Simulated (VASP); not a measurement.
# C₂H₅F: screened Coulomb integrals of an active space by constrained RPA

C₂H₅F, molecule in box, 8 atoms in the cell. PBE, constrained RPA for the effective Coulomb interaction; PAW potentials C_GW, F_GW, H_GW (PBE set).

Target states: HOMO-1 to LUMO+1; Empty bands asked for: 150; Cutoff of the response function (eV): 100.

## Input

INCAR.step1:
```
ENCUT = 420 ; PREC = Accurate
ISMEAR = -1 ; SIGMA = 0.02
LASPH = True ; EDIFF = 1E-7
GGA = PE ; ALGO = Normal
NELM = 150 ; LWAVE = True
LCHARG = False
```

INCAR.step2, as INCAR.step1 but for:
```
- ALGO = Normal
- NELM = 150
+ ALGO = Exact
+ NELM = 1
+ NBANDS = 160
+ LOPTICS = True
```

INCAR.step3:
```
SYSTEM = H5C2F
ENCUT    = 420            ! plane-wave cutoff, eV
PREC     = Accurate       ! precision mode
ISMEAR   = -1             ! smearing method
SIGMA    = 0.02           ! smearing width, eV
LASPH    = .True.         ! aspherical terms in the spheres
GGA      = PE             ! functional
ALGO     = CRPA           ! electronic algorithm
NBANDS   = 160            ! bands
ENCUTGW  = 100            ! cutoff of the response function
PRECFOCK = Fast         
LOCALIZED_BASIS= BLOCH        
LWAVE    = .False.        ! write WAVECAR
LCHARG   = .False.        ! write CHGCAR
NCRPA_BANDS= 9 10 11 12   
NTARGET_STATES= 9 10 11 12    
```

KPOINTS:
```
k-points
0
Gamma
  1 1 1
```

POSCAR:
```
H5C2F
1.0
    8.6100000000      0.0000000000      0.0000000000
    0.0000000000      8.2200000000      0.0000000000
    0.0000000000      0.0000000000      7.8000000000
C F H
2 1 5
Direct
    0.4371196300      0.5713077800      0.4677179500
    0.5312079000      0.4294586400      0.5311923000
    0.6804413400      0.4796654500      0.5717051300
    0.3195586600      0.5312226300      0.4359230700
    0.4894192800      0.6238138700      0.3528717900
    0.4291521400      0.6657238400      0.5657179500
    0.5411498300      0.3342761600      0.4337179500
    0.4807200900      0.3763077800      0.6471282100
```

Commands (each step's output is kept before the next begins):
```
cat potpaw_PBE.64/C_GW/POTCAR potpaw_PBE.64/F_GW/POTCAR potpaw_PBE.64/H_GW/POTCAR > POTCAR
cp INCAR.step1 INCAR
mpirun -np 4 vasp_std > vasp.out
cp INCAR.step2 INCAR
mpirun -np 4 vasp_std > vasp.out
cp INCAR.step3 INCAR
mpirun -np 4 vasp_std > vasp.out
```

## Result

- Screened Coulomb integral, mean over all pairs of target states (eV): 6.12
- Bare Coulomb integral, mean over all pairs (eV): 7.43
- Screened exchange between different states, mean (eV): 0.19
- Bare exchange between different states, mean (eV): 0.23

Target levels:

| State | Energy (eV) | Occupation |
|---|---|---|
| 1 | -7.39 | 1.00 |
| 2 | -7.19 | 1.00 |
| 3 | -0.48 | 0.00 |
| 4 | 1.11 | 0.00 |

Screened density-density integrals (eV):

| State | 1 | 2 | 3 | 4 |
|---|---|---|---|---|
| 1 | 9.99 | 8.66 | 4.78 | 5.75 |
| 2 | 8.66 | 9.35 | 4.81 | 5.75 |
| 3 | 4.78 | 4.81 | 4.66 | 4.65 |
| 4 | 5.75 | 5.75 | 4.65 | 5.15 |

Screened exchange integrals (eV):

| State | 1 | 2 | 3 | 4 |
|---|---|---|---|---|
| 1 | 9.99 | 0.46 | 0.05 | 0.12 |
| 2 | 0.46 | 9.35 | 0.03 | 0.11 |
| 3 | 0.05 | 0.03 | 4.66 | 0.37 |
| 4 | 0.12 | 0.11 | 0.37 | 5.15 |

Bare density-density integrals (eV):

| State | 1 | 2 | 3 | 4 |
|---|---|---|---|---|
| 1 | 14.05 | 11.90 | 5.23 | 6.72 |
| 2 | 11.90 | 12.28 | 5.26 | 6.66 |
| 3 | 5.23 | 5.26 | 5.10 | 5.09 |
| 4 | 6.72 | 6.66 | 5.09 | 5.71 |

Limits: the cutoff lies under the usual one of these potentials, so the numbers hold a basis-set error; states 3 and 4 reach far out, so the box's size bears on the integrals with them; the molecule sits in a small periodic box, and no larger one was tried.

VASP 6.6.1 took 1258 s on 4 cores (Intel Xeon 6975P-C (Granite Rapids)), a shared host.
